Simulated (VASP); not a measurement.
Output of a VASP run:

File OUTCAR:
```
 ion  position               nearest neighbor table
   1  0.332  0.664  0.246-   2 3.39   2 3.39   2 3.41   2 3.46   2 3.46   2 3.47
   2  0.668  0.336  0.754-   1 3.39   1 3.39   1 3.41   1 3.46   1 3.46   1 3.47
  LATTYP: Found a hexagonal cell.
 ALAT       =     3.5643200000
 C/A-ratio  =     1.5401451048
 Subroutine PRICEL returns:
 Original cell was already a primitive cell.
 Subroutine GETGRP returns: Found  2 space group operations
The static configuration has the point symmetry S_2 .
The dynamic configuration has the point symmetry S_2 .
The overall configuration has the point symmetry S_2 .
 Subroutine INISYM returns: Found  2 space group operations
 Subroutine IBZKPT returns following result:
 Found     56 irreducible k-points:

 Following reciprocal coordinates:
            Coordinates               Weight
  0.000000  0.000000  0.000000      1.000000
  0.166667  0.000000  0.000000      2.000000
  0.000000  0.166667  0.000000      2.000000
 -0.166667  0.166667  0.000000      2.000000
  0.333333  0.000000  0.000000      2.000000
  0.000000  0.333333  0.000000      2.000000
 -0.333333  0.333333  0.000000      2.000000
  0.500000  0.000000  0.000000      1.000000
  0.000000  0.500000  0.000000      1.000000
  0.500000  0.500000  0.000000      1.000000
  0.166667  0.166667  0.000000      2.000000
 -0.166667  0.333333  0.000000      2.000000
 -0.333333  0.166667  0.000000      2.000000
  0.333333  0.166667  0.000000      2.000000
 -0.166667  0.500000  0.000000      2.000000
  0.500000  0.333333  0.000000      2.000000
 -0.333333  0.500000  0.000000      2.000000
  0.166667  0.333333  0.000000      2.000000
  0.500000 -0.166667  0.000000      2.000000
  0.333333  0.333333  0.000000      2.000000
  0.000000  0.000000  0.333333      2.000000
  0.166667  0.000000  0.333333      2.000000
  0.000000  0.166667  0.333333      2.000000
 -0.166667  0.166667  0.333333      2.000000
 -0.166667  0.000000  0.333333      2.000000
  0.000000 -0.166667  0.333333      2.000000
  0.166667 -0.166667  0.333333      2.000000
  0.333333  0.000000  0.333333      2.000000
  0.000000  0.333333  0.333333      2.000000
 -0.333333  0.333333  0.333333      2.000000
 -0.333333  0.000000  0.333333      2.000000
  0.000000 -0.333333  0.333333      2.000000
  0.333333 -0.333333  0.333333      2.000000
  0.500000  0.000000  0.333333      2.000000
  0.000000  0.500000  0.333333      2.000000
  0.500000  0.500000  0.333333      2.000000
  0.166667  0.166667  0.333333      2.000000
 -0.166667  0.333333  0.333333      2.000000
 -0.333333  0.166667  0.333333      2.000000
 -0.166667 -0.166667  0.333333      2.000000
   k-points           NKPTS =     56   k-points in BZ     NKDIM =     56   number of bands    NBANDS=     29
   number of dos      NEDOS =    301   number of ions     NIONS =      2
   total plane-waves  NPLWV =  12800
   dimension x,y,z NGX =    20 NGY =   20 NGZ =   32
   dimension x,y,z NGXF=    40 NGYF=   40 NGZF=   64
   ions per type =               2
   PREC   = accura    normal or accurate (medium, high low for compatibility)
   ISTART =      0    job   : 0-new  1-cont  2-samecut
   ICHARG =      2    charge: 1-file 2-atom 10-const
   ISPIN  =      2    spin polarized calculation?
   LNONCOLLINEAR =      F non collinear calculations
   LSORBIT =      F    spin-orbit coupling
   INIWAV =      1    electr: 0-lowe 1-rand  2-diag
   ENCUT  =  300.0 eV  22.05 Ry    4.70 a.u.   5.03  5.03  7.75*2*pi/ulx,y,z
   NELM   =    100;   NELMIN=  2; NELMDL= -5     # of ELM steps
   EDIFF  = 0.1E-05   stopping-criterion for ELM
   LREAL  =      F    real-space projection
   NLSPLINE    = F    spline interpolate recip. space projectors
   LMAXMIX     =    6 max onsite mixed and CHGCAR
   VOSKOWN=      0    Vosko Wilk Nusair interpolation
   EDIFFG = 0.1E-04   stopping-criterion for IOM
   NSW    =      0    number of steps for IOM
...
```

### OSZICAR
```
       N       E                     dE             d eps       ncg     rms          rms(c)
DAV:   1     0.270942566882E+03    0.27094E+03   -0.12724E+04  8625   0.364E+03
DAV:   2     0.386863921794E+02   -0.23226E+03   -0.22310E+03  7740   0.437E+02
DAV:   3     0.802536679714E+00   -0.37884E+02   -0.36648E+02  8862   0.131E+02
DAV:   4    -0.734534492608E+01   -0.81479E+01   -0.80228E+01 12616   0.509E+01
DAV:   5    -0.783901274188E+01   -0.49367E+00   -0.48850E+00 10358   0.176E+01    0.308E+01
DAV:   6    -0.837070898498E+01   -0.53170E+00   -0.11922E+00 10149   0.170E+01    0.145E+01
DAV:   7    -0.204380690581E+02   -0.12067E+02   -0.36730E+01  7444   0.774E+01    0.904E+01
DAV:   8    -0.988116109032E+01    0.10557E+02   -0.70943E+00  7441   0.606E+01    0.408E+01
DAV:   9    -0.825939795313E+01    0.16218E+01   -0.23390E+00  8494   0.272E+01    0.104E+01
DAV:  10    -0.807771470938E+01    0.18168E+00   -0.10104E+00 10114   0.177E+01    0.180E+00
DAV:  11    -0.809801163704E+01   -0.20297E-01   -0.25873E-01 10650   0.501E+00    0.197E+00
DAV:  12    -0.811058396345E+01   -0.12572E-01   -0.52965E-02 11161   0.198E+00    0.205E+00
DAV:  13    -0.811194429864E+01   -0.13603E-02   -0.45122E-03 11315   0.137E+00    0.194E+00
DAV:  14    -0.810998776819E+01    0.19565E-02   -0.11234E-02  9127   0.362E+00    0.143E+00
DAV:  15    -0.811102216118E+01   -0.10344E-02   -0.90115E-03 11983   0.171E+00    0.108E+00
DAV:  16    -0.811009454107E+01    0.92762E-03   -0.13456E-02 10013   0.276E+00    0.723E-01
DAV:  17    -0.811184231714E+01   -0.17478E-02   -0.61301E-03  9638   0.287E+00    0.426E-01
DAV:  18    -0.811166253985E+01    0.17978E-03   -0.23142E-03 11500   0.123E+00    0.412E-01
DAV:  19    -0.811119299693E+01    0.46954E-03   -0.99549E-04 11883   0.746E-01    0.459E-01
DAV:  20    -0.811108048294E+01    0.11251E-03   -0.35457E-04 12016   0.376E-01    0.298E-01
DAV:  21    -0.811134579505E+01   -0.26531E-03   -0.44170E-04 11850   0.501E-01    0.199E-01
DAV:  22    -0.811164509512E+01   -0.29930E-03   -0.55898E-04 11581   0.576E-01    0.179E-01
DAV:  23    -0.811161410458E+01    0.30991E-04   -0.12891E-04 11716   0.272E-01    0.146E-01
DAV:  24    -0.811157802108E+01    0.36084E-04   -0.66348E-05 11747   0.229E-01    0.126E-01
DAV:  25    -0.811154108308E+01    0.36938E-04   -0.13791E-04  9650   0.390E-01    0.803E-02
DAV:  26    -0.811153646243E+01    0.46207E-05   -0.10731E-04 10910   0.354E-01    0.632E-02
DAV:  27    -0.811153207171E+01    0.43907E-05   -0.49094E-05 11059   0.166E-01    0.361E-02
DAV:  28    -0.811153048221E+01    0.15895E-05   -0.15285E-05  7399   0.998E-02    0.292E-02
DAV:  29    -0.811153069374E+01   -0.21153E-06   -0.90080E-06  6809   0.867E-02
   1 F= -.81115307E+01 E0= -.78793408E+01  d E =-.464380E+00  mag=     2.3267
```

**OUTCAR**
```
------------------------ aborting loop because EDIFF is reached ----------------------------------------
  FORCE on cell =-STRESS in cart. coord.  units (eV):
  Direction    XX          YY          ZZ          XY          YZ          ZX
  --------------------------------------------------------------------------------------
  Total       -0.0124528     -0.0731777      0.7842212      0.0001068      0.0019890      0.0058556
  in kB       -0.3303350     -1.9411838     20.8030384      0.0028318      0.0527612      0.1553308
  external PRESSURE =       6.1771732 kB  Pullay stress =       0.0000000 kB
  volume of cell :       60.40
      direct lattice vectors                 reciprocal lattice vectors
     3.564320000  0.000000000  0.000000000     0.280558423  0.161980464  0.000000000
    -1.782160000  3.086792000  0.000000000     0.000000000  0.323960928  0.000000000
     0.000000000  0.000000000  5.489570000     0.000000000  0.000000000  0.182163630
 POSITION                                       TOTAL-FORCE (eV/Angst)
 -----------------------------------------------------------------------------------
     -0.00020      2.05108      1.35195         0.000411      0.013760      0.174579
      1.78236      1.03571      4.13762        -0.000411     -0.013760     -0.174579
 -----------------------------------------------------------------------------------
    total drift:                                0.000000     -0.000000     -0.000000
  FREE ENERGIE OF THE ION-ELECTRON SYSTEM (eV)
  ---------------------------------------------------
  free  energy   TOTEN  =        -8.1115306937 eV

  energy  without entropy=       -7.6471509791  energy(sigma->0) =       -7.87934084

 total charge

# of ion       s       p       d       f       tot
--------------------------------------------------
    1        2.218   5.928   0.416  12.477  21.039
    2        2.218   5.928   0.416  12.477  21.039
--------------------------------------------------
tot          4.436  11.856   0.832  24.954  42.078

 magnetization (x)

# of ion       s       p       d       f       tot
--------------------------------------------------
    1        0.003  -0.032  -0.040   1.323   1.254
    2        0.003  -0.032  -0.040   1.323   1.254
--------------------------------------------------
tot          0.005  -0.063  -0.080   2.646   2.508
```
(Selected blocks of OUTCAR.)

### POSCAR
```
Tm
1
    3.5643200000     0.0000000000     0.0000000000
   -1.7821600000     3.0867920000     0.0000000000
    0.0000000000     0.0000000000     5.4895700000
Tm
2
Direct
  0.3321780000   0.6644700000   0.2462770000
  0.6678220000   0.3355300000   0.7537230000
```

Write an INCAR and KPOINTS that could have produced this output.

One answer among several that fit: the input of the run itself, PBE GGA, plane waves, VASP's PBE PAW potentials (set 64).

**INCAR**
```
! general
SYSTEM  = Tm
PREC    = Accurate
ENCUT   = 300
LREAL   = .FALSE.   ! projection in real space or not
LASPH   = .TRUE.

! electronic loop
EDIFF   = 1E-6   ! SCF stop (eV)
NELM    = 100   ! most electronic steps
ALGO    = Normal   ! blocked Davidson
LMAXMIX = 6   ! l cut-off of mixed one-centre charges

! smearing
ISMEAR  = -1   ! Fermi-Dirac
SIGMA   = 0.1   ! width (eV)

! functional
GGA     = PE

! spin
ISPIN   = 2   ! spin-polarised

! ions
ISIF    = 2   ! forces and stress, cell fixed

! output
LWAVE   = .FALSE.
LCHARG  = .FALSE.
LORBIT  = 11   ! lm-projected
```

KPOINTS:
```
Automatic mesh
0
Gamma
 6 6 3
0 0 0
```

POTCAR, in this order: Tm (PBE.64 set). Program: vasp_std. The INCAR's line for the spin-polarised start is left out here.

At this cut-off the stress carries a Pulay error, which pulls relaxed volumes low. The run has a ferromagnetic start; no other magnetic order is compared. Plain PBE, without a Hubbard U or spin–orbit coupling, leaves the 4f bands partly filled at the Fermi level, so the moment and energy don't describe the localised 4f shell of real Tm metal.

The structure comes from a computed database's hcp Tm entry, with the atoms slightly displaced from their ideal sites, hence the low symmetry and the forces; how it stands against other phases isn't given here. The cell was not relaxed at this level. The k-mesh is coarse (spacing up to 0.38 per Å, 2π included), so the numbers may not be converged in it.
